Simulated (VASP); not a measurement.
Input for VASP

POSCAR:
```
TiS2
1
    1.7050000000    -2.9531470000     0.0000000000
    1.7050000000     2.9531470000     0.0000000000
    0.0000000000     0.0000000000     5.7000000000
Ti S
1 2
Direct
  0.0000000000   0.0000000000   0.0000000000
  0.3333330000   0.6666670000   0.2500000000
  0.6666670000   0.3333330000   0.7500000000
```

### INCAR
```
SYSTEM = TiS2
PREC = Accurate
ENCUT = 400
EDIFF = 1E-6
NELM = 100
ALGO = Normal
LREAL = .FALSE.
LASPH = .TRUE.
ISMEAR = 1
SIGMA = 0.1
GGA = PE
LMAXMIX = 4
LWAVE = .FALSE.
LCHARG = .FALSE.
ISIF = 2
LSORBIT = .TRUE.
MAGMOM = 0 0 0 0 0 0 0 0 0
GGA_COMPAT = .FALSE.
```

File KPOINTS:
```
Automatic mesh
0
Gamma
8 8 4
0 0 0
```

POTCAR, in this order: Ti_sv S (PBE.64 set). Program: vasp_std.

What VASP printed:

**standard output**
```
 POSCAR found type information on POSCAR TiS
 POSCAR found :  2 types and       3 ions
 Reading from existing POTCAR

 -----------------------------------------------------------------------------
|                                                                             |
|     EEEEEEE  RRRRRR   RRRRRR   OOOOOOO  RRRRRR      ###     ###     ###     |
|     E        R     R  R     R  O     O  R     R     ###     ###     ###     |
|     E        R     R  R     R  O     O  R     R     ###     ###     ###     |
|     EEEEE    RRRRRR   RRRRRR   O     O  RRRRRR       #       #       #      |
|     E        R   R    R   R    O     O  R   R                               |
|     E        R    R   R    R   O     O  R    R      ###     ###     ###     |
|     EEEEEEE  R     R  R     R  OOOOOOO  R     R     ###     ###     ###     |
|                                                                             |
|     ERROR: Noncollinear calculations require that VASP is compiled          |
|     without the flag -DNGXhalf and-DNGZhalf.                                |
|     You probably tried to run a noncollinear calculation                    |
|     (LNONCOLLINEAR=T) with the executable vasp_std. Use vasp_ncl            |
|     instead!                                                                |
|                                                                             |
|       ---->  I REFUSE TO CONTINUE WITH THIS SICK JOB ... BYE!!! <----       |
|                                                                             |
 -----------------------------------------------------------------------------
```

Question: From input and log, find the fault in this run and mend it.

Answer: The cause: LSORBIT needs the non-collinear program vasp_ncl. VASP stops with an error: ERROR: Noncollinear calculations require that VASP is compiled without the flag -DNGXhalf and-DNGZhalf. You probably tried to run a noncollinear calculation (LNONCOLLINEAR=T) with the executable vasp_std. Use vasp_ncl instead! ----> I REFUSE TO CONTINUE WITH THIS SICK JOB ... BYE!!! <---- To mend it, run vasp_ncl.

The mended run (PBE GGA with spin-orbit coupling, plane waves, VASP's PBE PAW potentials (set 64)) converges, and its OSZICAR ends with
```
   1 F= -.19925852E+02 E0= -.19926107E+02  d E =0.767056E-03  mag=     0.0000    -0.0000    -0.0000
```

The compound is TiS2 in the 1T layered structure. The cell was not relaxed at this level.
